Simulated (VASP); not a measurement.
Consider the following.

```
AgInTe2
1.0
   -3.24950     3.24950     6.43211
    3.24950    -3.24950     6.43211
    3.24950     3.24950    -6.43211
In Ag Te
2 2 4
Direct
  0.50000   0.50000   0.00000
  0.25000   0.75000   0.50000
  0.00000   0.00000   0.00000
  0.75000   0.25000   0.50000
  0.37500   0.37125   0.49625
  0.62875   0.12500   0.00375
  0.87500   0.87875   0.50375
  0.12125   0.62500   0.99625
```

Computed with r2SCAN meta-GGA, VASP's PBE PAW potentials (set 64) (plane waves; VASP). Settings: 400 eV cut-off, 6×6×6 Γ-centred mesh, tetrahedra with Blöchl corrections, potentials In_d Ag Te.

Unless said otherwise, spin-orbit coupling is left out, though it shifts the bands of the heavy elements here.

### Question
Tabulate the total density of states (states/eV per cell) against energy (eV; zero at the valence-band maximum or, without a gap, the Fermi level).

### Answer

| E (eV) | DOS (states/eV) |
|---|---|
| -9.97 | 0.00 |
| -9.65 | 0.00 |
| -9.24 | 0.00 |
| -8.92 | 0.00 |
| -8.51 | 0.00 |
| -8.19 | 0.00 |
| -7.78 | 0.00 |
| -7.46 | 0.00 |
| -7.15 | 0.00 |
| -6.74 | 0.00 |
| -6.42 | 0.00 |
| -6.01 | 4.33 |
| -5.69 | 2.24 |
| -5.28 | 1.51 |
| -4.96 | 0.00 |
| -4.55 | 0.00 |
| -4.23 | 34.8 |
| -3.92 | 19.7 |
| -3.50 | 8.54 |
| -3.19 | 4.75 |
| -2.77 | 4.58 |
| -2.46 | 7.89 |
| -2.04 | 5.90 |
| -1.73 | 5.60 |
| -1.42 | 2.79 |
| -1.00 | 5.26 |
| -0.69 | 5.76 |
| -0.27 | 1.86 |
| 0.04 | 0.00 |
| 0.46 | 0.00 |
| 0.77 | 0.01 |
| 1.19 | 0.10 |
| 1.50 | 2.87 |
| 1.81 | 5.52 |
| 2.23 | 4.24 |
| 2.54 | 0.48 |
| 2.96 | 2.60 |
| 3.27 | 6.72 |
| 3.69 | 4.22 |
| 4.00 | 5.63 |
Within 2 eV below the valence-band maximum the largest weight inside VASP's projection spheres is Te p, then Ag d.

The structure comes from a computed database's InAgTe2 entry (I-42d); how it stands against other phases isn't given here. It was relaxed first.
